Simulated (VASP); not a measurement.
A cell of TiN (rock salt) near equilibrium:

```
TiN
1.0
    0.00000     2.12439     2.12439
    2.12439     0.00000     2.12439
    2.12439     2.12439     0.00000
Ti N
1 1
Cartesian
  0.00000   0.00000   0.00000
  2.12439   2.12439   2.12439
```

Computed with PBE GGA, VASP's PBE PAW potentials (set 64) (plane waves; VASP 6.6.1).

| run | ΔE (meV/atom) | σxx | σyy | σzz | largest shear component, with its sign (GPa) | largest force (eV/Å) |
|---|---|---|---|---|---|---|
| as it is | 0.0 | -0.03 | -0.03 | -0.03 | 0.00 | 0.000 |
| after one change | 18.7 | 16.02 | 16.02 | 5.22 | 0.00 | 0.000 |
Stress is in GPa, positive when the cell is compressed.

Task: Name the change that produced these shifts.
A. biaxial strain of -2.0 % in the xz plane
B. atom 1 (Ti) moved by 0.075 Å along y
C. biaxial strain of -2.0 % in the xy plane
D. biaxial strain of +1.0 % in the yz plane

Result: C, biaxial strain of -2.0 % in the xy plane

The compound is TiN in the rock salt structure. The electron count is odd and the run is not spin-polarised, which forces a metal.
